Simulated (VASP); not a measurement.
# Ba2Pb2F11 (a cell with a defect) in VASP: a series of runs, part 2 of 2

VASP 6.6.1. Earlier steps stand in the parts before.

## 3. Single point, PBE

File INCAR:

```
SYSTEM = Ba2Pb2F11
  ALGO = Fast
  EDIFF = 1E-6
  ENCUT = 520
  GGA = PE
  ISIF = 2
  ISMEAR = -1
  LASPH = .TRUE.
  LCHARG = .FALSE.
  LREAL = Auto
  LWAVE = .FALSE.
  NBANDS = 76
  NELM = 100
  PREC = Accurate
  SIGMA = 0.05
```

File KPOINTS:

```
k-points
0
G
  2 3 3
  0 0 0
```

File POSCAR:

```
Ba2Pb2F11
1.0
   10.0647490000     -0.0102870000     -0.0299090000
   -0.6035760000      4.9219660000      0.0085270000
   -0.6124920000     -0.6569660000      5.0122840000
F Ba Pb
11 2 2
Direct
    0.1352520495      0.2722973320      0.8532418303
    0.4110432091      0.2735371346      0.3084452996
    0.9053778176      0.1974136036      0.2325865014
    0.1298301982      0.8814541740      0.2892507551
    0.6390456176      0.8741068967      0.3245214569
    0.3548702810      0.7405692896      0.1274195518
    0.8552837573      0.7172278789      0.1273580826
    0.3672825796      0.1459032254      0.7026169981
    0.8735771468      0.1244111941      0.7076061461
    0.0594494028      0.7165534694      0.6666010986
    0.5629471033      0.7148260584      0.7387254719
    0.2444725017      0.4972400426      0.5000558552
    0.7671896819      0.4963081097      0.4736844235
    0.0108842090      0.9686587040      0.9926149003
    0.5068528388      0.0273011850      0.0150030733
```

Potentials or basis: VASP PAW PBE potentials, release 64 (F, Ba_sv, Pb_d).

Run with:

```console
> cat potpaw_PBE.64/F/POTCAR potpaw_PBE.64/Ba_sv/POTCAR potpaw_PBE.64/Pb_d/POTCAR > POTCAR
> mpirun -np 1 vasp_std > vasp.out
```

OUTCAR:

```text
SYSTEM = Ba2Pb2F11
   EDIFF = 1E-6
   ENCUT = 520
   GGA = PE
   ISIF = 2
   ISMEAR = -1
   LASPH = .TRUE.
   LREAL = Auto
   NELM = 100
   PREC = Accurate

 ion  position               nearest neighbor table
   1  0.135  0.272  0.853-  14 2.08  12 2.51
   2  0.411  0.274  0.308-  15 2.21  12 2.37
   3  0.905  0.197  0.233-  14 2.05  13 2.48
   4  0.130  0.881  0.289-  14 1.93  12 2.61  12 3.15
   5  0.639  0.874  0.325-  15 2.20  13 2.53  13 3.17
   6  0.355  0.741  0.127-  15 2.13  12 2.64  12 3.29
   7  0.855  0.717  0.127-  14 2.11  13 2.38
   8  0.367  0.146  0.703-  15 2.17  12 2.50  12 3.30
   9  0.874  0.124  0.708-  14 2.15  13 2.57  13 3.21
  10  0.059  0.717  0.667-  14 2.11  12 2.46  13 3.01
  11  0.563  0.715  0.739-  15 2.15  13 2.85  12 3.29
  12  0.244  0.497  0.500-   2 2.37  10 2.46   8 2.50   1 2.51   4 2.61   6 2.64   4 3.15  11 3.29
[... 984 lines left out ...]
 [bands above 74 left out]

------------------------ aborting loop because EDIFF is reached ----------------------------------------

  FORCE on cell =-STRESS in cart. coord.  units (eV):
  Direction    XX          YY          ZZ          XY          YZ          ZX
  --------------------------------------------------------------------------------------
  -------------------------------------------------------------------------------------
  Total       12.4711781     12.6471398     17.9927213     -1.8122225     -1.4503283      0.2139965
  in kB       80.4961349     81.6318927    116.1353411    -11.6971234     -9.3612508      1.3812564
  external PRESSURE =      92.7544563 kB  Pullay stress =       0.0000000 kB

 VOLUME and BASIS-vectors are now :
 -----------------------------------------------------------------------------
  energy-cutoff  :      520.00
  volume of cell :      248.22
      direct lattice vectors                 reciprocal lattice vectors
    10.064749000 -0.010287000 -0.029909000     0.099409949  0.012166739  0.013742424
    -0.603576000  4.921966000  0.008527000     0.000286881  0.203159834  0.026663456
    -0.612492000 -0.656966000  5.012284000     0.000592705 -0.000273019  0.199546487

 POSITION                                       TOTAL-FORCE (eV/Angst)
 -----------------------------------------------------------------------------------
      0.67432      0.77830      4.27497        -0.096827     -0.133328      1.137769
      3.78303      1.13947      1.53605         1.562947     -0.046338     -1.129978
      8.85079      0.80955      1.14039         0.506965      1.248906      0.379407
      0.59752      4.14712      1.45344         1.503036      0.028064      1.345331
      5.70548      4.08255      1.61493         0.057052      0.701640     -0.055601
      3.04665      3.55770      0.63436        -0.032139     -0.079901     -0.864803
      8.09731      3.43770      0.61889         0.465163     -0.702741     -1.638138
      3.17820      0.25276      3.51197         0.046145     -1.052769      0.752096
      8.28384      0.13849      3.52166        -0.094962     -0.912384      0.395771
     -0.24244      3.08831      3.34553        -1.630075     -0.100783      0.969767
      4.78201      3.02724      3.69196         0.048997     -0.624327      0.036023
      1.85415      2.11636      2.50335         0.945654      0.579136     -0.025566
      7.13188      2.12373      2.35553        -1.056058     -0.145067      1.219258
     -1.08308      4.11548      4.98320        -1.734600      1.188002     -2.851082
      5.07568      0.11931      0.06027        -0.491299      0.051891      0.329746
 -----------------------------------------------------------------------------------
    total drift:                               -0.009540     -0.002858     -0.007358

  FREE ENERGIE OF THE ION-ELECTRON SYSTEM (eV)
  ---------------------------------------------------
  free  energy   TOTEN  =       -67.7697127547 eV

  energy  without entropy=      -67.7226784180  energy(sigma->0) =      -67.74619559
```

stdout:

```text
POSCAR found type information on POSCAR F BaPb
 POSCAR found :  3 types and      15 ions
 scaLAPACK will be used
 LDA part: xc-table for (Slater+PW92), standard interpolation
 POSCAR, INCAR and KPOINTS ok, starting setup
 FFT: planning ... GRIDC
 FFT: planning ... GRID_SOFT
 FFT: planning ... GRID
 WAVECAR not read
 entering main loop
WARNING in EDDRMM: call to ZHEGV failed, returncode =   6  3     65
```

Wall time 6 min (1 thread of Intel Xeon 6975P-C (Granite Rapids), shared host); peak memory 0.41 GiB.

What came out:

- Free energy: -67.7697 eV
- Pressure: 9.3 GPa
- Largest force: 3.542 eV/Å
- Band gap on the k mesh: none (metal or under the smearing width)

Forces on the atoms (eV/Å):
```
F   -0.097 -0.133  1.138
F    1.563 -0.046 -1.130
F    0.507  1.249  0.379
F    1.503  0.028  1.345
F    0.057  0.702 -0.056
F   -0.032 -0.080 -0.865
F    0.465 -0.703 -1.638
F    0.046 -1.053  0.752
F   -0.095 -0.912  0.396
F   -1.630 -0.101  0.970
F    0.049 -0.624  0.036
Ba   0.946  0.579 -0.026
Ba  -1.056 -0.145  1.219
Pb  -1.735  1.188 -2.851
Pb  -0.491  0.052  0.330
```

Caveat: the k mesh is coarse (spacing up to 0.43 Å⁻¹), so the values aren't converged; an odd number of electrons without spin polarisation forces a metal; a magnetic or distorted state may lie lower. The run has no spin-orbit coupling, so splittings on Ba, Pb are missing.

## 4. Single point, PBE

File INCAR:

```
  ALGO = Fast
  EDIFF = 1E-6
  ENCUT = 520
  GGA = PE
  ISIF = 2
  ISMEAR = -1
  LASPH = T
  LCHARG = F
  LREAL = Auto
  LWAVE = F
  NBANDS = 76
  NELM = 100
  PREC = Accurate
  SIGMA = 0.05
```

File KPOINTS:

```
k-points
0
Gamma
  2 3 3
```

File POSCAR:

```
Ba2Pb2F11
1.0
   10.0647490000     -0.0102870000     -0.0299090000
   -0.6035760000      4.9219660000      0.0085270000
   -0.6124920000     -0.6569660000      5.0122840000
F Ba Pb
11 2 2
Direct
    0.1376909247      0.2769497553      0.8804578207
    0.4100740580      0.2935177430      0.3243180313
    0.9242601256      0.1920010010      0.2066051133
    0.1371700145      0.9040475499      0.2976991736
    0.6363848300      0.9022489132      0.3180103437
    0.3567053060      0.7383608386      0.1037915442
    0.8483909182      0.6876272308      0.1066713551
    0.3558065053      0.1367798421      0.6890410629
    0.8566100783      0.1177811402      0.6998304627
    0.0512249400      0.6963817290      0.6630925222
    0.5622452225      0.7073500297      0.7452318382
    0.2464559979      0.4944109396      0.5004803021
    0.7652919765      0.4992746123      0.4788331633
    0.0111021598      0.9735836690      0.9923504547
    0.5081730632      0.0227669124      0.0155737015
```

Run with:

```console
> cat potpaw_PBE.64/F/POTCAR potpaw_PBE.64/Ba_sv/POTCAR potpaw_PBE.64/Pb_d/POTCAR > POTCAR
> mpirun -np 1 vasp_std > vasp.out
```

It took 7.6 min on 1 thread of Intel Xeon 6975P-C (Granite Rapids), shared host; peak memory 0.4 GiB.

It converged, with:

```yaml
Free_energy: -67.4861 eV
Pressure: 10.5 GPa
Largest_force: 6.994 eV/Å
Band_gap_on_the_k_mesh: none (metal or under the smearing width)
```

Forces on the atoms (eV/Å):
```
F    0.268  0.486  0.481
F    2.856 -0.610 -2.118
F   -3.701  3.993  4.391
F    1.000 -0.004  0.879
F    0.880  0.027  0.985
F   -0.492 -0.431 -0.489
F    0.806  0.110 -1.490
F    0.542 -1.673  1.525
F    0.505 -1.036  0.408
F   -1.732  0.369  1.150
F    0.279 -0.646 -0.212
Ba  -0.309  1.303  0.316
Ba  -0.858  0.024  0.908
Pb   1.555 -3.406 -5.859
Pb  -1.600  1.492 -0.877
```

Stress tensor (GPa, compression positive):
```
10.42 -2.80 -2.40
-2.80  8.91  0.35
-2.40  0.35 12.11
```

Levels at points of the mesh, in eV from the Fermi level:
| k point | band 58 | band 59 | band 60 | band 61 | band 62 | band 63 | band 64 | band 65 | band 66 | band 67 |
| --- | --- | --- | --- | --- | --- | --- | --- | --- | --- | --- |
| (0.00, 0.00, 0.00) | -2.33 | -2.20 | -2.05 | -1.94 | -0.89 | -0.35 | 1.01 | 4.71 | 5.71 | 6.14 |
| (0.50, 0.00, 0.00) | -2.33 | -2.22 | -2.07 | -1.94 | -0.89 | -0.21 | 0.90 | 4.87 | 5.68 | 5.91 |

Caveat: the k mesh is coarse (spacing up to 0.43 Å⁻¹), so the values aren't converged; an odd number of electrons without spin polarisation forces a metal; a magnetic or distorted state may lie lower. Spin-orbit coupling is left out, which matters for the levels of Ba, Pb.
